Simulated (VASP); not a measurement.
Consider the following.

```xyz
1
Lattice="0.0000 1.7095 1.7095 1.7095 0.0000 1.7095 1.7095 1.7095 0.0000" Properties=species:S:1:pos:R:3 pbc="T T T"
Ni     0.0000     0.0000     0.0000
```
Starting moments (μB, in the order of the record's atoms Ni): 0.6.

Calculation: LDA (Ceperley-Alder, Perdew-Zunger), VASP's LDA PAW potentials (set 64) (plane waves; VASP 6.6.1). Settings: 480 eV cut-off, 22×22×22 Γ-centred mesh, first-order Methfessel-Paxton smearing of 0.10 eV, potentials Ni.

Each row applies one change to this cell, which was relaxed at other settings and keeps the small stress of the first row; at a fixed cut-off the stress holds a Pulay part, so it need not integrate to ΔE exactly. Stress is in GPa, positive when the cell is compressed.

```tsv
change	ΔE (meV/atom)	σxx	σyy	σzz	largest shear component, with its sign (GPa)	largest force (eV/Å)	moment (μB)
none	0.0	0.75	0.75	0.75	0.00	0.000	0.57
isotropic strain of +0.5 %	1.0	-2.88	-2.88	-2.88	0.00	0.000	0.59
isotropic strain of -0.5 %	2.5	4.69	4.69	4.69	0.00	0.000	0.56
isotropic strain of +1.0 %	5.3	-6.24	-6.24	-6.24	0.00	0.000	0.60
isotropic strain of -1.0 %	8.8	8.95	8.95	8.95	0.00	0.000	0.55
isotropic strain of +1.5 %	12.7	-9.36	-9.36	-9.36	0.00	0.000	0.61
isotropic strain of -1.5 %	19.0	13.57	13.57	13.57	0.00	0.000	0.54
isotropic strain of +2.0 %	23.1	-12.25	-12.25	-12.25	0.00	0.000	0.62
isotropic strain of -2.0 %	33.5	18.57	18.57	18.57	0.00	0.000	0.53
isotropic strain of +2.5 %	36.4	-14.93	-14.93	-14.93	0.00	0.000	0.63
isotropic strain of -2.5 %	52.4	23.96	23.96	23.96	0.00	0.000	0.53
isotropic strain of +3.0 %	52.3	-17.40	-17.40	-17.40	0.00	0.000	0.63
isotropic strain of -3.0 %	76.2	29.79	29.79	29.79	0.00	0.000	0.52
```

Failed runs are left out, and for metals the shear rows, which the mesh's noise covers.

The compound is Ni in the fcc structure. The spin order is the one that the start imposed; others were not tried in this run.
